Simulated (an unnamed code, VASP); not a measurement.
# NaTb: VASP beside the unnamed code, part 2 of 2

One calculation is typed for both programs; each brings its own data sets and cutoff. How far apart do they land? The cell is invented: As first built, before any earlier steps moved the atoms: it takes the TbTl structure with some of its atoms replaced by other elements, volume scaled by an estimate. It may not be a known or stable phase. The cell is taken from a series of runs on this material, whose earlier steps may have relaxed or scaled it; both programs get it as it stands.

VASP 6.6.1 and the unnamed code.

So far. Step 2 (unnamed code: single point, RPBE): The run ends at a pressure of 0.50 GPa.

In doubt: a part-filled 4f shell, where there is one, can sit in one of many states, so energies may not be the lowest and differences between runs may mislead; derivatives with an open 4f shell can jump between states, which bears on forces and vibrations.

### Step 3. VASP: single point, RPBE

Level of this step: RPBE, spin-polarised from a ferromagnetic start; plane waves and PAW (Tb, Na_pv); invented cell (VASP).

The same cell, functional, mesh and smearing now go to VASP, with its own data sets and cutoff.

Lines of VASP's logs that name or quote its potential files are left out.

Contents of INCAR:

```
SYSTEM = NaTb
PREC = Accurate
ENCUT = 450
EDIFF = 1E-06
NELM = 150
ISMEAR = -1
SIGMA = 0.05
LREAL = .FALSE.
ALGO = Normal
GGA = RP
NBANDS = 24
ISPIN = 2
MAGMOM = 5.89 0.06
LASPH = .TRUE.
LMAXMIX = 6
AMIX = 0.2
BMIX = 1E-04
AMIX_MAG = 0.8
BMIX_MAG = 1E-04
LORBIT = 11
LWAVE = .FALSE.
LCHARG = .FALSE.
KPAR = 2
ISIF = 2
```

Contents of POSCAR:

```
NaTb
1.0
    4.1824780000      0.0000000000      0.0000000000
    0.0000000000      4.1824780000      0.0000000000
    0.0000000000      0.0000000000      4.1824780000
Tb Na
1 1
Direct
    0.0000000000      0.0000000000      0.0000000000
    0.5000000000      0.5000000000      0.5000000000
```

Contents of KPOINTS:

```
Automatic mesh
0
Gamma
6 6 6
0 0 0
```

PAW data sets: Tb and Na_pv (PBE family, release 64).

Run with:

```
> mpirun -np 2 vasp_std
```

Numbers of over 12 decimals in the logs are rounded to 6 here.

Log:

```text
[banner, memory and clock lines left out]
running    2 mpi-ranks, on    1 nodes
 distrk:  each k-point on    1 cores,    2 groups
 distr:  one band on    1 cores,    1 groups

 POSCAR found type information on POSCAR TbNa
 POSCAR found :  2 types and       2 ions
|                                                                             |
|               ----> ADVICE to this user running VASP <----                  |
|                                                                             |
|     You enforced a specific xc type in the INCAR file but a different       |
|     [... a line on the potential file left out ...]
|     I HOPE YOU KNOW WHAT YOU ARE DOING!                                     |
|                                                                             |

 LDA part: xc-table for (Slater+PW92), standard interpolation
 POSCAR, INCAR and KPOINTS ok, starting setup
 FFT: planning ... GRIDC
 FFT: planning ... GRID_SOFT
 FFT: planning ... GRID
 WAVECAR not read
 entering main loop
       N       E                     dE             d eps       ncg     rms          rms(c)
DAV:   1     0.178051350941E+03    0.17805E+03   -0.95773E+03  2560   0.399E+03
DAV:   2     0.198129070919E+02   -0.15824E+03   -0.14674E+03  2536   0.422E+02
DAV:   3    -0.501690325898E+01   -0.24830E+02   -0.24194E+02  2640   0.112E+02
DAV:   4    -0.778268225370E+01   -0.27658E+01   -0.27192E+01  3248   0.291E+01
DAV:   5    -0.802167142725E+01   -0.23899E+00   -0.23504E+00  3200   0.983E+00    0.271E+01
DAV:   6    -0.969012836237E+01   -0.16685E+01   -0.20467E+00  2776   0.218E+01    0.145E+01
DAV:   7    -0.109776780658E+02   -0.12875E+01   -0.64598E+00  2368   0.221E+01    0.284E+01
DAV:   8    -0.987344377431E+01    0.11042E+01   -0.77237E-01  2784   0.146E+01    0.190E+01
DAV:   9    -0.109047086429E+02   -0.10313E+01   -0.90138E+00  2416   0.195E+01    0.260E+01
DAV:  10    -0.103588852601E+02    0.54582E+00   -0.42368E-01  3104   0.546E+00    0.206E+01
DAV:  11    -0.969726489407E+01    0.66162E+00   -0.20711E+00  2608   0.117E+01    0.537E+00
DAV:  12    -0.986450236077E+01   -0.16724E+00   -0.21632E-01  2600   0.555E+00    0.891E+00
DAV:  13    -0.980979235422E+01    0.54710E-01   -0.26074E-02  3192   0.152E+00    0.667E+00
DAV:  14    -0.978706232847E+01    0.22730E-01   -0.49007E-02  2720   0.209E+00    0.360E+00
[...]
DAV:  19    -0.981811707475E+01   -0.26006E-02   -0.89811E-03  2544   0.761E-01    0.118E+00
DAV:  20    -0.981609332595E+01    0.20237E-02   -0.28345E-03  2544   0.469E-01    0.455E-01
DAV:  21    -0.981615950633E+01   -0.66180E-04   -0.21510E-04  3280   0.123E-01    0.301E-01
DAV:  22    -0.981612927669E+01    0.30230E-04   -0.22349E-04  2896   0.100E-01    0.143E-01
DAV:  23    -0.981623579992E+01   -0.10652E-03   -0.96038E-05  2656   0.111E-01    0.277E-01
DAV:  24    -0.981618240788E+01    0.53392E-04   -0.18455E-04  2560   0.848E-02    0.182E-01
DAV:  25    -0.981619222894E+01   -0.98211E-05   -0.19438E-05  2784   0.258E-02    0.102E-01
DAV:  26    -0.981619222150E+01    0.74378E-08   -0.54193E-06  1944   0.168E-02
   1 F= -.98161922E+01 E0= -.97606149E+01  d E =-.111155E+00  mag=     6.2324
```

OUTCAR, selected parts (step 3):

```text
ion  position               nearest neighbor table
   1  0.000  0.000  0.000-
   2  0.500  0.500  0.500-

  LATTYP: Found a simple cubic cell.
 ALAT       =     4.1824780000

 Subroutine GETGRP returns: Found 48 space group operations
 (whereof 48 operations were pure point group operations)

The static configuration has the point symmetry O_h .

 Found     20 irreducible k-points:

   k-points           NKPTS =     20   k-points in BZ     NKDIM =     20   number of bands    NBANDS=     24

   dimension x,y,z NGX =    30 NGY =   30 NGZ =   30
   dimension x,y,z NGXF=    60 NGYF=   60 NGZF=   60

   ENCUT  =  450.0 eV  33.07 Ry    5.75 a.u.   7.23  7.23  7.23*2*pi/ulx,y,z

   NELECT =      26.0000    total number of electrons

 k-points in reciprocal lattice and weights: Automatic mesh
   0.00000000  0.00000000  0.00000000       0.005
   0.16666667  0.00000000  0.00000000       0.028
   0.33333333  0.00000000  0.00000000       0.028
   0.50000000  0.00000000  0.00000000       0.014
   0.16666667  0.16666667  0.00000000       0.056
   0.33333333  0.16666667  0.00000000       0.111
   0.50000000  0.16666667  0.00000000       0.056
   0.33333333  0.33333333  0.00000000       0.056
   0.50000000  0.33333333  0.00000000       0.056
[...]
0.50000000  0.50000000  0.33333333       0.028
   0.50000000  0.50000000  0.50000000       0.005

 average (electrostatic) potential at core
       1 -43.3756       2 -48.4784

 E-fermi :   1.5211

 spin component 1
 k-point     1 :       0.0000    0.0000    0.0000
  band No.  band energies     occupation
    ...
     13      -2.0905      1.00000
     14      -2.0905      1.00000
     15      -2.0905      1.00000
     16       1.2937      0.98951
     17       1.2937      0.98951
     18       4.4391      0.00000
     19       4.4391      0.00000
     20       4.4391      0.00000
     21       6.4449      0.00000
     22       6.4449      0.00000
    ...

 k-point     2 :       0.1667    0.0000    0.0000
  band No.  band energies     occupation
    ...
     13      -2.0938      1.00000
     14      -2.0877      1.00000
     15      -2.0877      1.00000
     16       1.3072      0.98632
     17       1.4036      0.91286
     18       3.9608      0.00000
     19       3.9608      0.00000
     20       4.4807      0.00000
     21       5.5461      0.00000
     22       7.0689      0.00000
    ...

 k-point     3 :       0.3333    0.0000    0.0000
  band No.  band energies     occupation
    ...
     12      -2.1004      1.00000
     13      -2.0819      1.00000
     14      -2.0819      1.00000
     15      -1.7033      1.00000
     16       0.8853      1.00000
     17       1.6507      0.06961
     18       3.3467      0.00000
     19       3.3467      0.00000
     20       4.5669      0.00000
     21       5.0026      0.00000
    ...

 k-point     4 :       0.5000    0.0000    0.0000
  band No.  band energies     occupation
    ...
     12      -2.1037      1.00000
     13      -2.0790      1.00000
     14      -2.0790      1.00000
     15      -0.9532      1.00000
     16       0.1639      1.00000
     17       1.7924      0.00438
     18       3.1112      0.00000
     19       3.1112      0.00000
     20       4.6114      0.00000
     21       5.2136      0.00000
    ...

 k-point     5 :       0.1667    0.1667    0.0000
  band No.  band energies     occupation
    ...
     13      -2.0918      1.00000
     14      -2.0896      1.00000
     15      -2.0850      1.00000
     16       1.4333      0.85266
     17       1.4413      0.83130
     18       3.3763      0.00000
     19       3.9183      0.00000
     20       4.1333      0.00000
     21       6.0548      0.00000
     22       6.1621      0.00000
    ...

 k-point     6 :       0.3333    0.1667    0.0000
  band No.  band energies     occupation
    ...
     12      -2.0973      1.00000
     13      -2.0849      1.00000
     14      -2.0790      1.00000
     15      -1.4220      1.00000
     16       1.0061      0.99997
     17       1.7329      0.01424
     18       2.8876      0.00000
     19       3.4022      0.00000
     20       4.1525      0.00000
     21       5.2670      0.00000
    ...

  Total        0.1966143      0.1966143      0.1966143      0.0000000     -0.0000000      0.0000000
  in kB        4.3055108      4.3055108      4.3055108      0.0000000     -0.0000000      0.0000000
  external PRESSURE =       4.3055108 kB  Pullay stress =       0.0000000 kB

  energy-cutoff  :      450.00
  volume of cell :       73.16
      direct lattice vectors                 reciprocal lattice vectors
     4.182478000  0.000000000  0.000000000     0.239092710  0.000000000  0.000000000
     0.000000000  4.182478000  0.000000000     0.000000000  0.239092710  0.000000000
     0.000000000  0.000000000  4.182478000     0.000000000  0.000000000  0.239092710

 POSITION                                       TOTAL-FORCE (eV/Angst)
 -----------------------------------------------------------------------------------
      0.00000      0.00000      0.00000         0.000000      0.000000      0.000000
      2.09124      2.09124      2.09124         0.000000      0.000000      0.000000
 -----------------------------------------------------------------------------------
    total drift:                                0.000000      0.000000      0.000000

  FREE ENERGIE OF THE ION-ELECTRON SYSTEM (eV)
  ---------------------------------------------------
  free  energy   TOTEN  =        -9.8161922215 eV

  energy  without entropy=       -9.7050374831  energy(sigma->0) =       -9.76061485

 total charge
# of ion       s       p       d       f       tot
--------------------------------------------------
    1        2.071   5.624   0.321   8.296  16.312
    2        0.124   5.978   0.000   0.000   6.102
--------------------------------------------------
tot          2.194  11.602   0.321   8.296  22.414

 magnetization (x)
# of ion       s       p       d       f       tot
--------------------------------------------------
    1        0.008  -0.051   0.154   5.500   5.611
    2       -0.000   0.006   0.000   0.000   0.006
--------------------------------------------------
tot          0.008  -0.045   0.154   5.500   5.617

[... 6 further parts left out ...]
```

The cell holds one magnetic atom, so no antiferromagnetic order fits into it. The k-mesh is coarse for a metal. Without U or exact exchange the f electrons of Tb come out too delocalised, which can shrink the cell and pin f bands at the Fermi level.

### Step 4. Side by side

Known differences besides the PAW data sets themselves: VASP starts from the moments at which the unnamed code ended; the data sets hold 28 valence electrons in the unnamed code (default PAW (the set named soft_2) files) and 26 in VASP; the cutoff is 420 eV in the unnamed code and 450 eV in VASP; the unnamed code makes its cores anew for this functional, VASP keeps those of its PBE data sets; site moments are counted in spheres of each program's own size. Total energies have different zeros and are not compared.

Compared:

| quantity | unnamed code | VASP | difference |
| --- | --- | --- | --- |
| pressure (GPa) | 0.50 | 0.43 | +0.07 |
| total moment (μB) | 6.30 | 6.23 | +0.07 |
| moment on Tb1 (μB) | 5.89 | 5.61 | +0.28 |
| moment on Na2 (μB) | 0.07 | 0.01 | +0.06 |

The unnamed code's pressure holds a Pulay correction of 0.03 GPa; VASP's holds none.

### Step 5. Summary of results

| Quantity | Value |
| --- | --- |
| difference in moment on Tb1 (single point, RPBE) | 0.28 μB |

The difference in moment on Tb1 is 0.28 μB (single point, RPBE). Differences of this kind measure data sets and numerical settings, not the functional's error against experiment.

[Lines on the potential files, build, host, timing and source positions are cut from VASP's logs without a mark.]

[Logs are printed without paths, hosts, clocks, repeated set-up lines and the standing remarks that a program may print on its own settings, such as how far it seeks lower states.]

[Hosts, paths, dates, database ids (printed as entryN), source tags and the programs' standing remarks are cut or masked in the printed files.]
